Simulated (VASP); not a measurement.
Here is the system:

```yaml
crystal:
  lattice:
    - [1.53791, -2.71087, 0.00000]
    - [1.53791, 2.71087, 0.00000]
    - [0.00000, 0.00000, 3.42879]
  atoms:
    - { symbol: Hf, position: [0.00000, 0.00000, 0.00000] }
    - { symbol: B, position: [0.33333, 0.66667, 0.50000] }
    - { symbol: B, position: [0.69800, 0.36466, 0.50000] }
```

Computed with PBE GGA, VASP's PBE PAW potentials (set 64) (plane waves; VASP). Run with 520 eV cut-off, 10×10×8 Γ-centred mesh, first-order Methfessel-Paxton smearing of 0.10 eV, potentials Hf_pv B.

Unless said otherwise, spin-orbit coupling is left out, though it shifts the bands of the heavy elements here.

Problem. Estimate the energy per atom (σ→0), pressure, largest force, band gap (on the k-mesh) with the smallest direct gap where there is one.

Solution. 
| Quantity | Result |
|---|---|
| band gap (on the k-mesh) | none (metal, semimetal or under 0.01 eV) |
| energy per atom (σ→0) | -8.753 eV/atom |
| pressure | 12.77 GPa |
| largest force | 1.849 eV/Å |

The absolute energy has meaning only against runs of the same code, potentials and settings.

The compound is HfB2 in the AlB2 type structure. The cell was not relaxed at this level, atoms are displaced from their ideal sites.
